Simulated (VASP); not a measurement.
Output of a VASP run:

OSZICAR:
```
...
DAV:  16    -0.429245001113E+02   -0.59898E-02   -0.25047E-02  1684   0.113E+00    0.948E-01
DAV:  17    -0.431154102316E+02   -0.19091E+00   -0.11649E-01  1502   0.296E+00    0.849E-01
DAV:  18    -0.429739638989E+02    0.14145E+00   -0.24914E-01  1488   0.436E+00    0.758E-01
DAV:  19    -0.423035907085E+02    0.67037E+00   -0.98075E-01  1488   0.651E+00    0.393E-01
DAV:  20    -0.423468907533E+02   -0.43300E-01   -0.26305E-02  1558   0.129E+00    0.377E-01
DAV:  21    -0.423460977020E+02    0.79305E-03   -0.60235E-04  1999   0.123E-01    0.377E-01
DAV:  22    -0.423464774849E+02   -0.37978E-03   -0.16615E-04  1720   0.797E-02    0.392E-01
DAV:  23    -0.423354198577E+02    0.11058E-01   -0.37141E-02  1642   0.877E-01    0.392E-01
DAV:  24    -0.423343598331E+02    0.10600E-02   -0.49310E-03  1752   0.329E-01    0.391E-01
DAV:  25    -0.423343192503E+02    0.40583E-04   -0.18194E-04  1700   0.587E-02    0.374E-01
DAV:  26    -0.423340501110E+02    0.26914E-03   -0.19443E-04  1708   0.609E-02    0.407E-01
DAV:  27    -0.423350012353E+02   -0.95112E-03   -0.29521E-04  1601   0.109E-01    0.331E-01
DAV:  28    -0.423356646971E+02   -0.66346E-03   -0.37167E-03  1502   0.452E-01    0.465E-01
DAV:  29    -0.423419605493E+02   -0.62959E-02   -0.17920E-03  1551   0.360E-01    0.628E-01
DAV:  30    -0.423420852472E+02   -0.12470E-03   -0.72350E-04  1537   0.199E-01    0.536E-01
DAV:  31    -0.423426280757E+02   -0.54283E-03   -0.49342E-04  1859   0.123E-01    0.435E-01
DAV:  32    -0.423424103812E+02    0.21769E-03   -0.17079E-04  1670   0.661E-02    0.413E-01
DAV:  33    -0.423415663209E+02    0.84406E-03   -0.10952E-03  1608   0.183E-01    0.361E-01
DAV:  34    -0.423410398129E+02    0.52651E-03   -0.92809E-04  1726   0.134E-01    0.314E-01
DAV:  35    -0.423410082875E+02    0.31525E-04   -0.10584E-04  1787   0.490E-02    0.325E-01
DAV:  36    -0.423409883570E+02    0.19930E-04   -0.38655E-06  1619   0.118E-02    0.324E-01
DAV:  37    -0.423407545805E+02    0.23378E-03   -0.36334E-04  1642   0.936E-02    0.265E-01
DAV:  38    -0.423406570767E+02    0.97504E-04   -0.13878E-04  1684   0.568E-02    0.246E-01
DAV:  39    -0.423406126181E+02    0.44459E-04   -0.54815E-05  1725   0.372E-02    0.228E-01
DAV:  40    -0.423405672192E+02    0.45399E-04   -0.41298E-05  1628   0.330E-02    0.204E-01
DAV:  41    -0.423405378696E+02    0.29350E-04   -0.18315E-05  1621   0.266E-02    0.176E-01
DAV:  42    -0.423405441137E+02   -0.62441E-05   -0.77170E-06  1701   0.160E-02    0.140E-01
DAV:  43    -0.423405643686E+02   -0.20255E-04   -0.87682E-06  1530   0.217E-02    0.884E-02
DAV:  44    -0.423405755380E+02   -0.11169E-04   -0.73293E-06  1663   0.204E-02    0.565E-02
DAV:  45    -0.423405813430E+02   -0.58050E-05   -0.94530E-06  1764   0.196E-02    0.245E-02
DAV:  46    -0.423405874703E+02   -0.61273E-05   -0.40923E-06  1457   0.148E-02    0.106E-02
DAV:  47    -0.423405887075E+02   -0.12372E-05   -0.42272E-06  1401   0.116E-02    0.629E-03
DAV:  48    -0.423405888938E+02   -0.18629E-06   -0.35059E-06  1610   0.942E-03    0.344E-03
DAV:  49    -0.423405891234E+02   -0.22956E-06   -0.21523E-06  1429   0.841E-03    0.244E-03
DAV:  50    -0.423405889594E+02    0.16404E-06   -0.53944E-07  1545   0.382E-03    0.152E-03
DAV:  51    -0.423405889145E+02    0.44866E-07   -0.40016E-08   877   0.145E-03
   1 F= -.42340589E+02 E0= -.42340589E+02  d E =0.000000E+00
       N       E                     dE             ncg
       N       E                     dE             ncg
       N       E                     dE             ncg
```

**OUTCAR**
```
------------------------ aborting loop because EDIFF is reached ----------------------------------------
  FORCE on cell =-STRESS in cart. coord.  units (eV):
  Direction    XX          YY          ZZ          XY          YZ          ZX
  --------------------------------------------------------------------------------------
  Total       -0.0289887     -0.0289887      0.0614773     -0.0000000      0.0000000      0.0000000
  in kB       -0.3594447     -0.3594448      0.7622871     -0.0000000      0.0000000      0.0000000
  external PRESSURE =       0.0144659 kB  Pullay stress =       0.0000000 kB
  volume of cell :      129.21
      direct lattice vectors                 reciprocal lattice vectors
     1.644531286 -2.848412163  0.000000000     0.304037998 -0.175536394  0.000000000
     1.644531286  2.848412163  0.000000000     0.304037998  0.175536394  0.000000000
     0.000000000  0.000000000 13.792143489     0.000000000  0.000000000  0.072505046
 POSITION                                       TOTAL-FORCE (eV/Angst)
 -----------------------------------------------------------------------------------
      1.64453      0.94947      3.44804         0.000000     -0.000000      0.000000
      1.64453     -0.94947     10.34411        -0.000000      0.000000      0.000000
      1.64453      0.94947     12.00699        -0.000000     -0.000000     -0.001764
      1.64453     -0.94947      5.11091         0.000000     -0.000000     -0.001764
      1.64453     -0.94947      1.78516        -0.000000     -0.000000      0.001764
      1.64453      0.94947      8.68123         0.000000     -0.000000      0.001764
 -----------------------------------------------------------------------------------
    total drift:                                0.000000      0.001554     -0.000030
  FREE ENERGIE OF THE ION-ELECTRON SYSTEM (eV)
  ---------------------------------------------------
  free  energy   TOTEN  =       -42.3405889145 eV

  energy  without entropy=      -42.3405889145  energy(sigma->0) =      -42.34058891

 total charge

# of ion       s       p       d       tot
------------------------------------------
    1        2.269   6.192   3.897  12.359
    2        2.269   6.192   3.897  12.359
    3        1.482   2.357   0.065   3.904
    4        1.482   2.357   0.065   3.904
    5        1.482   2.357   0.065   3.904
    6        1.482   2.357   0.065   3.904
--------------------------------------------------
tot         10.466  21.813   8.054  40.333

 Electric field gradients after diagonalization (V/A^2)
 (convention: |V_zz| > |V_xx| > |V_yy|)
----------------------------------------------------------------------
 ion       V_xx      V_yy      V_zz     asymmetry (V_yy - V_xx)/ V_zz
----------------------------------------------------------------------
   1      38.702    38.696   -77.399       0.000
   2      38.702    38.696   -77.399       0.000
   3      59.319    59.319  -118.638       0.000
   4      59.319    59.319  -118.638       0.000
   5      59.319    59.319  -118.638       0.000
   6      59.319    59.319  -118.638       0.000
```
(Selected blocks of OUTCAR.)

### POSCAR
```
MoSe2
1
    1.6445312863    -2.8484121631     0.0000000000
    1.6445312863     2.8484121631     0.0000000000
    0.0000000000     0.0000000000    13.7921434886
Mo Se
2 4
Direct
  0.3333330000   0.6666670000   0.2500000000
  0.6666670000   0.3333330000   0.7500000000
  0.3333330000   0.6666670000   0.8705670609
  0.6666670000   0.3333330000   0.3705670609
  0.6666670000   0.3333330000   0.1294329391
  0.3333330000   0.6666670000   0.6294329391
```

Problem. Write an INCAR and KPOINTS that could have produced this output.

Solution. Several could match; the one computed here: the input of the run itself, MS2 meta-GGA, plane waves, VASP's PBE PAW potentials (set 64).

**KPOINTS_OPT**
```
k-points along high-symmetry lines
6
Line-mode
Reciprocal
  0.000000   0.000000   0.000000 ! GAMMA
 -0.000000   0.500000   0.000000 ! M

 -0.000000   0.500000   0.000000 ! M
 -0.333333   0.666667   0.000000 ! K

 -0.333333   0.666667   0.000000 ! K
  0.000000   0.000000   0.000000 ! GAMMA

  0.000000   0.000000   0.000000 ! GAMMA
  0.000000   0.000000   0.500000 ! A

  0.000000   0.000000   0.500000 ! A
 -0.000000   0.500000   0.500000 ! L

 -0.000000   0.500000   0.500000 ! L
 -0.333333   0.666667   0.500000 ! H

 -0.333333   0.666667   0.500000 ! H
  0.000000   0.000000   0.500000 ! A

 -0.000000   0.500000   0.500000 ! L
 -0.000000   0.500000   0.000000 ! M

 -0.333333   0.666667   0.500000 ! H
 -0.333333   0.666667   0.000000 ! K
```

File KPOINTS:
```
K-points
0
gamma
 9 9 2
```

**INCAR**
```
SYSTEM = MoSe2
PREC = Accurate
ENCUT = 520
EDIFF = 1E-7
NELM = 100
ALGO = Normal
LREAL = .FALSE.
LASPH = .TRUE.
ISMEAR = -5
METAGGA = MS2
LMIXTAU = .TRUE.
LMAXMIX = 4
LWAVE = .FALSE.
LCHARG = .FALSE.
LORBIT = 11
NEDOS = 601
ISIF = 2
LEFG = .TRUE.
```

POTCAR, in this order: Mo_sv Se (PBE.64 set). Program: vasp_std.

The compound is MoSe2 in the 2H layered structure. It was relaxed first, which changed the volume by +7 %.
